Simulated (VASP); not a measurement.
A VASP calculation is set up with these files.

**INCAR**
```
SYSTEM = Mg2Ge
PREC = Accurate
ENCUT = 400
EDIFF = 1E-6
NELM = 100
ALGO = Normal
LREAL = .FALSE.
LASPH = .TRUE.
ISMEAR = 0
SIGMA = 0.05
GGA = PE
LMAXMIX = 4
LWAVE = .FALSE.
LCHARG = .FALSE.
ISIF = 2
LSORBIT = .TRUE.
MAGMOM = 0 0 0 0 0 0 0 0 0
GGA_COMPAT = .FALSE.
```

File POSCAR:
```
Mg2Ge
1
    0.0000000000     3.2589000000     3.2589000000
    3.2589000000     0.0000000000     3.2589000000
    3.2589000000     3.2589000000     0.0000000000
Mg Ge
2 1
Direct
  0.2500000000   0.2500000000   0.2500000000
  0.7500000000   0.7500000000   0.7500000000
  0.0000000000   0.0000000000   0.0000000000
```

File KPOINTS:
```
Automatic mesh
0
Gamma
5 5 5
0 0 0
```

POTCAR, in this order: Mg Ge_d (PBE.64 set). Program: vasp_std.

Output of the run:

### standard output
```
 POSCAR found type information on POSCAR MgGe
 POSCAR found :  2 types and       3 ions
 Reading from existing POTCAR

 -----------------------------------------------------------------------------
|                                                                             |
|     EEEEEEE  RRRRRR   RRRRRR   OOOOOOO  RRRRRR      ###     ###     ###     |
|     E        R     R  R     R  O     O  R     R     ###     ###     ###     |
|     E        R     R  R     R  O     O  R     R     ###     ###     ###     |
|     EEEEE    RRRRRR   RRRRRR   O     O  RRRRRR       #       #       #      |
|     E        R   R    R   R    O     O  R   R                               |
|     E        R    R   R    R   O     O  R    R      ###     ###     ###     |
|     EEEEEEE  R     R  R     R  OOOOOOO  R     R     ###     ###     ###     |
|                                                                             |
|     ERROR: Noncollinear calculations require that VASP is compiled          |
|     without the flag -DNGXhalf and-DNGZhalf.                                |
|     You probably tried to run a noncollinear calculation                    |
|     (LNONCOLLINEAR=T) with the executable vasp_std. Use vasp_ncl            |
|     instead!                                                                |
|                                                                             |
|       ---->  I REFUSE TO CONTINUE WITH THIS SICK JOB ... BYE!!! <----       |
|                                                                             |
 -----------------------------------------------------------------------------
```

Task: Read input and log: which fault does this run have?
(A) the lattice vectors form a left-handed set
(B) ICHARG = 11 asks for a fixed density, but there is no CHGCAR
(C) EDIFFG is positive, so the stop tests the energy change and not the forces
(D) LSORBIT needs the non-collinear program vasp_ncl

Result: D, LSORBIT needs the non-collinear program vasp_ncl. VASP stops with an error: ERROR: Noncollinear calculations require that VASP is compiled without the flag -DNGXhalf and-DNGZhalf. You probably tried to run a noncollinear calculation (LNONCOLLINEAR=T) with the executable vasp_std. Use vasp_ncl instead! ----> I REFUSE TO CONTINUE WITH THIS SICK JOB ... BYE!!! <----

To mend it, run vasp_ncl.

The mended run (PBE GGA with spin-orbit coupling, plane waves, VASP's PBE PAW potentials (set 64)) converges, and its OSZICAR ends with
```
   1 F= -.82802304E+01 E0= -.82802304E+01  d E =-.131247E-08  mag=     0.0000     0.0000    -0.0000
```

The compound is Mg2Ge in the antifluorite structure. The cell was not relaxed at this level.
